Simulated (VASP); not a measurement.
Calculation: PBE GGA, VASP's PBE PAW potentials (set 64) (plane waves; VASP).

VASP ran on this input.

**INCAR**
```
! general
SYSTEM =Zr3Sc
PREC   =Accurate
ENCUT  =300
LREAL  =F
LASPH  =T

! electronic loop
EDIFF  =1E-6
NELM   =100
ALGO   =Normal
LMAXMIX=4

! smearing
ISMEAR =0
SIGMA  =0.272

! functional
GGA    =PE

! ions
ISIF   =2

! output
LWAVE  =F
LCHARG =F
```

File POSCAR:
```
Zr3Sc
5.4252610
  0.0000000000   0.7071068102   0.7071068102
  0.7071068102   0.0000000000   0.7071068102
  0.7071068102   0.7071068102   0.0000000000
Sc Zr
1 3
direct
  0.0000000000   0.0000000000   0.0000000000
  0.5000000000   0.5000000000   0.5000000000
  0.2500000000   0.2500000000   0.2500000000
  0.7500000000   0.7500000000   0.7500000000
```

### KPOINTS
```
Automatic
0
G
 1 1 1
0 0 0
```

POTCAR, in this order: Sc_sv Zr_sv (PBE.64 set). Program: vasp_std.

What VASP printed:

**OSZICAR**
```
       N       E                     dE             d eps       ncg     rms          rms(c)
DAV:   1     0.493978727234E+03    0.49398E+03   -0.17791E+04    56   0.112E+03
DAV:   2     0.210440802236E+02   -0.47293E+03   -0.46757E+03    64   0.463E+02
DAV:   3    -0.302648626781E+02   -0.51309E+02   -0.50248E+02    96   0.113E+02
DAV:   4    -0.346445892235E+02   -0.43797E+01   -0.40680E+01    80   0.330E+01
DAV:   5    -0.351842102945E+02   -0.53962E+00   -0.53858E+00    96   0.845E+00    0.152E+01
DAV:   6    -0.334496042927E+02    0.17346E+01   -0.52546E+00    80   0.215E+01    0.568E+00
DAV:   7    -0.332725641743E+02    0.17704E+00   -0.28508E+00    80   0.820E+00    0.226E+00
DAV:   8    -0.331263570424E+02    0.14621E+00   -0.10393E+00    96   0.542E+00    0.120E+00
DAV:   9    -0.331175125995E+02    0.88444E-02   -0.36295E-02    88   0.128E+00    0.697E-01
DAV:  10    -0.331150853556E+02    0.24272E-02   -0.10762E-02    72   0.912E-01    0.121E-01
DAV:  11    -0.331149857339E+02    0.99622E-04   -0.10196E-03    88   0.234E-01    0.682E-02
DAV:  12    -0.331149766202E+02    0.91136E-05   -0.15926E-04    80   0.647E-02    0.354E-02
DAV:  13    -0.331149597228E+02    0.16897E-04   -0.11764E-04    80   0.685E-02    0.884E-03
DAV:  14    -0.331149593634E+02    0.35933E-06   -0.13258E-05    72   0.239E-02    0.503E-03
DAV:  15    -0.331149588382E+02    0.52525E-06   -0.11472E-06    36   0.998E-03
   1 F= -.33114959E+02 E0= -.32835529E+02  d E =-.558859E+00
```

### OUTCAR
```
------------------------ aborting loop because EDIFF is reached ----------------------------------------
  FORCE on cell =-STRESS in cart. coord.  units (eV):
  Direction    XX          YY          ZZ          XY          YZ          ZX
  --------------------------------------------------------------------------------------
  Total      -13.7356499    -13.7356499    -13.7356499      0.0000000      0.0000000      0.0000000
  in kB     -194.9004453   -194.9004453   -194.9004453      0.0000000      0.0000000      0.0000000
  external PRESSURE =    -194.9004453 kB  Pullay stress =       0.0000000 kB
  volume of cell :      112.91
      direct lattice vectors                 reciprocal lattice vectors
     0.000000000  3.836239000  3.836239000    -0.130335988  0.130335988  0.130335988
     3.836239000  0.000000000  3.836239000     0.130335988 -0.130335988  0.130335988
     3.836239000  3.836239000  0.000000000     0.130335988  0.130335988 -0.130335988
 POSITION                                       TOTAL-FORCE (eV/Angst)
 -----------------------------------------------------------------------------------
      0.00000      0.00000      0.00000         0.000000      0.000000     -0.000000
      3.83624      3.83624      3.83624         0.000000      0.000000     -0.000000
      1.91812      1.91812      1.91812         0.000000      0.000000      0.000000
      5.75436      5.75436      5.75436        -0.000000     -0.000000     -0.000000
 -----------------------------------------------------------------------------------
    total drift:                                0.000000     -0.000000      0.000000
  FREE ENERGIE OF THE ION-ELECTRON SYSTEM (eV)
  ---------------------------------------------------
  free  energy   TOTEN  =       -33.1149588382 eV

  energy  without entropy=      -32.5560993517  energy(sigma->0) =      -32.83552909
```
(Selected blocks of OUTCAR.)

At this cut-off the stress carries a Pulay error, which pulls relaxed volumes low.

The structure was generated: Zr3Sc was put into an ordered model structure, which need not be its known phase. The cell was not relaxed at this level. The k-mesh is coarse (spacing up to 1.42 per Å, 2π included), so the numbers may not be converged in it. The run is one of a series of settings (KPOINTS 1×1×1 Γ-centred mesh against the base run), some of them coarse on purpose. The electron count is odd and the run is not spin-polarised, which forces a metal.
